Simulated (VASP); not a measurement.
# MgB with SCAN + D3: from relaxation to properties

What structure does MgB take at this level, and what are its properties? The steps: relaxing cell and atoms (SCAN + D3), second relaxation, density, ELF and potential (SCAN + D3), bands along the symmetry lines (SCAN + D3), total and projected DOS (SCAN + D3), volume scan with SCAN + D3, fit for SCAN + D3, zone-centre phonons (SCAN + D3) and band structure (HSE06). The cell is invented: it takes the structure of a Materials Project entry for MgAl (space group 187 there), with some of its atoms replaced by other elements, volume scaled by an estimate. It may not be a known or stable phase.

Calculated with VASP 6.6.1; SCAN with D3; plane waves and PAW (Mg, B), in the first sound run; inputs show where later runs differ.

## 1. Starting point

Before any relaxation, the start is as follows. Symmetry: P-6m2, No. 187, hexagonal system. The conventional cell has a = 2.686 Å, b = 2.686 Å, c = 4.353 Å, α = 90.00°, β = 90.00°, γ = 120.00°. Nearest to Mg lie 6 B at 2.67 Å and 6 Mg at 2.69 Å. Nearest to B lie 6 Mg at 2.67 Å and 6 B at 2.69 Å. It derives from MgAl. it takes the structure of a Materials Project entry for MgAl (space group 187 there), with some of its atoms replaced by other elements, volume scaled by an estimate. Farther neighbours are not listed.

Structure file:

```
Mg B
1.0
     2.68608    0.00000    0.00000
    -1.34304    2.32621    0.00000
     0.00000    0.00000    4.35277
Mg B
1 1
Direct
  0.66667 0.33333 0.50000
  0.00000 0.00000 0.00000
```

## 2. Relaxing cell and atoms (SCAN + D3)

The start need not lie at this functional's minimum. ISIF = 3 frees volume, shape and positions, and EDIFFG sets the threshold on forces and stress at which the search stops. SCAN adds the kinetic-energy density; it is numerically more delicate than r2SCAN. A dispersion term adds the long-range attraction that semilocal functionals lack. D3 makes the C6 coefficients depend on coordination; zero damping switches the term off at short range.

INCAR

```
SYSTEM = MgB
PREC = Accurate
ENCUT = 420
EDIFF = 1E-06
NELM = 100
ISMEAR = -1
SIGMA = 0.05
LREAL = .FALSE.
ALGO = Normal
METAGGA = SCAN
IVDW = 11
LASPH = .TRUE.
LORBIT = 11
LWAVE = .FALSE.
LCHARG = .FALSE.
IBRION = 2
NSW = 60
ISIF = 3
EDIFFG = -0.01
```

POSCAR

```
MgB
1.0
    2.6860820000      0.0000000000      0.0000000000
   -1.3430410000      2.3262150000      0.0000000000
    0.0000000000      0.0000000000      4.3527700000
Mg B
1 1
Direct
    0.6666666700      0.3333333300      0.5000000000
    0.0000000000      0.0000000000      0.0000000000
```

KPOINTS

```
Automatic mesh
0
Gamma
10 10 5
0 0 0
```

PAW data sets: Mg and B (PBE family, release 64).

Command:

```bash
$ mpirun -np 1 vasp_std
```

What it wrote:

```text
[banner, memory and clock lines left out]
running    1 mpi-ranks, on    1 nodes
 distrk:  each k-point on    1 cores,    1 groups
 distr:  one band on    1 cores,    1 groups

 POSCAR found type information on POSCAR MgB
 POSCAR found :  2 types and       2 ions
|                                                                             |
|               ----> ADVICE to this user running VASP <----                  |
|                                                                             |
|     You enforced a specific xc type in the INCAR file but a different       |
|     [... a line on the potential file left out ...]
|     I HOPE YOU KNOW WHAT YOU ARE DOING!                                     |
|                                                                             |

 LDA part: xc-table for (None), standard interpolation
 POSCAR, INCAR and KPOINTS ok, starting setup
 FFT: planning ... GRIDC
 FFT: planning ... GRID_SOFT
 FFT: planning ... GRID
 WAVECAR not read
 entering main loop
       N       E                     dE             d eps       ncg     rms          rms(c)
DAV:   1    -0.365189282367E+01   -0.36519E+01   -0.16961E+03   504   0.533E+02
DAV:   2    -0.103845029431E+02   -0.67326E+01   -0.63369E+01   768   0.525E+01
DAV:   3    -0.104832285477E+02   -0.98726E-01   -0.97450E-01   594   0.800E+00
DAV:   4    -0.104837340346E+02   -0.50549E-03   -0.50160E-03   738   0.530E-01
DAV:   5    -0.104837350779E+02   -0.10432E-05   -0.10431E-05   588   0.189E-02    0.174E+00
DAV:   6    -0.975289698073E+01    0.73084E+00   -0.55246E-01   534   0.487E+00    0.959E-01
DAV:   7    -0.975801621542E+01   -0.51192E-02   -0.49297E-02   540   0.252E+00    0.519E-01
DAV:   8    -0.976534137225E+01   -0.73252E-02   -0.17557E-02   534   0.169E+00    0.630E-02
DAV:   9    -0.976565056073E+01   -0.30919E-03   -0.79125E-04   636   0.326E-01    0.377E-02
DAV:  10    -0.976566545298E+01   -0.14892E-04   -0.10113E-04   588   0.109E-01    0.633E-03
DAV:  11    -0.976566223659E+01    0.32164E-05   -0.88672E-06   666   0.323E-02    0.197E-03
DAV:  12    -0.976566096113E+01    0.12755E-05   -0.31974E-06   540   0.176E-02    0.897E-04
DAV:  13    -0.976566204095E+01   -0.10798E-05   -0.32623E-07   264   0.521E-03    0.285E-04
DAV:  14    -0.976566213607E+01   -0.95126E-07   -0.59043E-08   270   0.243E-03
   1 F= -.99105149E+01 E0= -.99076655E+01  d E =-.991051E+01
 curvature:   0.00 expect dE= 0.000E+00 dE for cont linesearch  0.000E+00
 trial: gam= 0.00000 g(F)=  0.103E-44 g(S)=  0.751E+00 ort = 0.000E+00 (trialstep = 0.100E+01)
 search vector abs. value=  0.751E+00
 bond charge predicted
       N       E                     dE             d eps       ncg     rms          rms(c)
DAV:   1    -0.103698833058E+02   -0.60422E+00   -0.72792E+00   648   0.237E+01    0.134E+00
DAV:   2    -0.103372346325E+02    0.32649E-01   -0.20531E-01   618   0.469E+00    0.823E-01
DAV:   3    -0.103418391513E+02   -0.46045E-02   -0.39147E-02   624   0.227E+00    0.153E-01
DAV:   4    -0.103435929947E+02   -0.17538E-02   -0.24467E-03   588   0.575E-01    0.630E-02
DAV:   5    -0.103440356355E+02   -0.44264E-03   -0.11512E-03   600   0.331E-01    0.120E-02
DAV:   6    -0.103440534649E+02   -0.17829E-04   -0.47016E-05   654   0.679E-02    0.720E-03
DAV:   7    -0.103440640340E+02   -0.10569E-04   -0.29883E-05   558   0.456E-02    0.244E-03
DAV:   8    -0.103440645745E+02   -0.54047E-06   -0.14651E-06   462   0.147E-02
   2 F= -.10489222E+02 E0= -.10487127E+02  d E =-.578707E+00
[... from here on, the cycles between the ionic steps are left out ...]
   3 F= -.10528710E+02 E0= -.10526420E+02  d E =-.618195E+00
   4 F= -.10478492E+02 E0= -.10473262E+02  d E =-.567977E+00
   5 F= -.10531664E+02 E0= -.10529501E+02  d E =-.621149E+00
   6 F= -.10533300E+02 E0= -.10531173E+02  d E =-.622785E+00
   7 F= -.10549506E+02 E0= -.10546969E+02  d E =-.162068E-01
   8 F= -.10549619E+02 E0= -.10546998E+02  d E =-.163196E-01
   9 F= -.10549626E+02 E0= -.10547019E+02  d E =-.163268E-01
 curvature:  -0.66 expect dE=-0.137E-03 dE for cont linesearch -0.204E-05
 ZBRENT: accuracy reached
 trial: gam= 0.01107 g(F)=  0.123E-45 g(S)=  0.207E-03 ort = 0.305E-03 (trialstep = 0.108E+01)
 search vector abs. value=  0.217E-03
 bond charge predicted
       N       E                     dE             d eps       ncg     rms          rms(c)
DAV:   1    -0.104074501413E+02   -0.32145E-04   -0.17647E-03   744   0.373E-01    0.138E-02
DAV:   2    -0.104074477648E+02    0.23765E-05   -0.31508E-05   582   0.746E-02    0.862E-03
DAV:   3    -0.104074540797E+02   -0.63149E-05   -0.19299E-05   744   0.497E-02    0.125E-03
DAV:   4    -0.104074526832E+02    0.13965E-05   -0.12595E-06   456   0.132E-02    0.887E-04
DAV:   5    -0.104074533572E+02   -0.67395E-06   -0.21977E-07   252   0.521E-03
  10 F= -.10549763E+02 E0= -.10547019E+02  d E =-.136029E-03
 trial-energy change:   -0.000136  1 .order   -0.000132   -0.000228   -0.000036
 step:   1.2916(harm=  1.2916)  dis= 0.00000  next Energy=   -10.549762 (dE=-0.136E-03)
 reached required accuracy - stopping structural energy minimisation
```

Elapsed: 1.8 min, on 1 MPI rank of Intel Xeon 6975P-C (Granite Rapids), shared host; peak memory 0.14 GiB.

The logs omit lines about the potential files and the build; timing stands in the text.

OUTCAR, selected parts (step 2):

```text
ion  position               nearest neighbor table
   1  0.667  0.333  0.500-   2 2.67   2 2.67   2 2.67   2 2.67   2 2.67   2 2.67
   2  0.000  0.000  0.000-   1 2.67   1 2.67   1 2.67   1 2.67   1 2.67   1 2.67

  LATTYP: Found a hexagonal cell.
 ALAT       =     2.6860820000
 C/A-ratio  =     1.6204903648

 Subroutine GETGRP returns: Found 12 space group operations
 (whereof 12 operations were pure point group operations)

The static configuration has the point symmetry D_3h.

 Found     42 irreducible k-points:

   k-points           NKPTS =     42   k-points in BZ     NKDIM =     42   number of bands    NBANDS=      6

   dimension x,y,z NGX =    18 NGY =   18 NGZ =   30
   dimension x,y,z NGXF=    36 NGYF=   36 NGZF=   60

   ENCUT  =  420.0 eV  30.87 Ry    5.56 a.u.   4.49  4.49  7.27*2*pi/ulx,y,z

   NELECT =       5.0000    total number of electrons

 k-points in reciprocal lattice and weights: Automatic mesh
   0.00000000  0.00000000  0.00000000       0.002
   0.10000000 -0.00000000  0.00000000       0.012
   0.20000000 -0.00000000  0.00000000       0.012
   0.30000000 -0.00000000  0.00000000       0.012
   0.40000000  0.00000000  0.00000000       0.012
   0.50000000  0.00000000  0.00000000       0.006
   0.10000000  0.10000000  0.00000000       0.012
   0.20000000  0.10000000  0.00000000       0.024
   0.30000000  0.10000000  0.00000000       0.024
[...]
0.40000000  0.20000000  0.40000000       0.024
   0.30000000  0.30000000  0.40000000       0.024

 Edisp (eV)   -0.14221

 average (electrostatic) potential at core
       1 -40.1507       2 -30.3058

 E-fermi :   3.9771

 k-point     1 :       0.0000    0.0000    0.0000
  band No.  band energies     occupation
      1      -6.9188      2.00000
      2       2.3999      2.00000
      3       6.0119      0.00000
      4       9.8310      0.00000
      5       9.8311      0.00000
      6      18.1090      0.00000

 k-point     2 :       0.1000   -0.0000    0.0000
  band No.  band energies     occupation
      1      -6.6898      2.00000
      2       2.5824      2.00000
      3       6.2070      0.00000
      4       8.8221      0.00000
      5       9.5222      0.00000
      6      17.3556      0.00000

 k-point     3 :       0.2000   -0.0000    0.0000
  band No.  band energies     occupation
      1      -6.0078      2.00000
      2       3.1124      2.00000
      3       6.1861      0.00000
      4       7.1562      0.00000
      5       8.8366      0.00000
      6      15.4394      0.00000

 Edisp (eV)   -0.14231

  Total       0.01677     0.01677    -0.00531     0.00000     0.00000    -0.00000
  in kB       1.03255     1.03255    -0.32692     0.00000     0.00000    -0.00000
  external pressure =        0.58 kB  Pullay stress =        0.00 kB

  energy-cutoff  :      420.00
  volume of cell :       26.03
      direct lattice vectors                 reciprocal lattice vectors
     2.872138768  0.000000000  0.000000000     0.348172592  0.201017564  0.000000000
    -1.436069384  2.487344834  0.000000000     0.000000000  0.402035128  0.000000000
     0.000000000 -0.000000000  3.643223314     0.000000000 -0.000000000  0.274482214

 POSITION                                       TOTAL-FORCE (eV/Angst)
 -----------------------------------------------------------------------------------
      1.43607      0.82911      1.82161        -0.000000      0.000000      0.000000
      0.00000      0.00000      0.00000         0.000000     -0.000000      0.000000
 -----------------------------------------------------------------------------------
    total drift:                                0.000002     -0.000000      0.000000

  FREE ENERGIE OF THE ION-ELECTRON SYSTEM (eV)
  ---------------------------------------------------
  free  energy   TOTEN  =       -10.5497625073 eV

  energy  without entropy=      -10.5442747366  energy(sigma->0) =      -10.54701862

 reached required accuracy - stopping structural energy minimisation

 total charge
# of ion       s       p       d       tot
------------------------------------------
    1        0.185   0.189   0.041   0.415
    2        0.787   0.784   0.000   1.571
--------------------------------------------------
tot          0.971   0.974   0.041   1.986

[... 3 further parts left out ...]
```

CONTCAR:

```
MgB
   1.00000000000000
     2.8721387675815357    0.0000000000000000    0.0000000000000000
    -1.4360693837907679    2.4873448341011470    0.0000000000000000
     0.0000000000000000   -0.0000000000000000    3.6432233144191266
  Mg              B
     1     1
Direct
     0.6666666699999979    0.3333333300000021    0.5000000000000000
     0.0000000000000000    0.0000000000000000    0.0000000000000000
```

This run has no spin polarisation. Its electron count is odd, so without a moment it is a metal by construction. The k-mesh is coarse for a metal. The PAW data sets were made with PBE, which is usual practice but a small mismatch for other functionals. Dispersion corrections of this kind ignore metallic screening and tend to overbind metals. The run keeps the 12 symmetry operations of its start, so it cannot find a distortion of lower symmetry.

The steps of the relaxation:

| step | energy less that of the first step (eV) | largest force (eV/Å) | pressure (GPa) | volume (Å³) |
| --- | --- | --- | --- | --- |
| 1 | 0.0000 | 0.0000 | -4.60 | 27.20 |
| 2 | -0.5787 | 0.0000 | -0.16 | 25.45 |
| 3 | -0.6182 | 0.0000 | 2.58 | 25.01 |
| 4 | -0.5680 | 0.0000 | 9.48 | 24.07 |
| 5 | -0.6211 | 0.0000 | 4.63 | 24.70 |
| 6 | -0.6228 | 0.0000 | 3.95 | 24.80 |
| 7 | -0.6390 | 0.0000 | 0.22 | 25.94 |
| 8 | -0.6391 | 0.0000 | -0.18 | 26.07 |
| 9 | -0.6391 | 0.0000 | -0.10 | 26.05 |
| 10 | -0.6392 | 0.0000 | 0.06 | 26.03 |

| cell as run | before | after | change |
| --- | --- | --- | --- |
| a (Å) | 2.686 | 2.872 | +6.9 % |
| b (Å) | 2.686 | 2.872 | +6.9 % |
| c (Å) | 4.353 | 3.643 | -16.3 % |
| volume (Å³/atom) | 13.60 | 13.01 | -4.3 % |

Final coordinates:

```cif
data_structure
_symmetry_space_group_name_H-M 'P 1'
_symmetry_Int_Tables_number 1
_cell_length_a 2.8721
_cell_length_b 2.8721
_cell_length_c 3.6432
_cell_angle_alpha 90.000
_cell_angle_beta 90.000
_cell_angle_gamma 120.000
_cell_volume 26.03
loop_
_atom_site_label
_atom_site_type_symbol
_atom_site_fract_x
_atom_site_fract_y
_atom_site_fract_z
_atom_site_occupancy
Mg1 Mg 0.66667 0.33333 0.50000 1
B2 B 0.00000 0.00000 0.00000 1
```

This step gave:

- electrons: 5
- bands: 6
- irreducible k-points: 42
- symmetry operations: 12
- free energy (TOTEN): -10.55 eV
- energy at zero smearing: -10.55 eV
- Fermi energy: 3.977 eV
- pressure: 0.05794 GPa
- metallic: yes
- SCF cycles over all ionic steps: 72

It ends with forces that vanish by symmetry and a pressure of 0.06 GPa.

[end of part 1 of 6]

[Lines on the potential files, build, host, timing and source positions are cut from VASP's logs without a mark.]

[Logs are printed without paths, hosts, clocks, repeated set-up lines and the standing remarks that a program may print on its own settings, such as how far it seeks lower states.]

[Hosts, paths, dates, database ids (printed as entryN), source tags and the programs' standing remarks are cut or masked in the printed files.]

[A measured line is paired with the nearest computed mode of its activity, which favours agreement.]

[In band tables of VASP the shares of atoms and orbitals are scaled to a sum of 1 inside the atoms' spheres.]
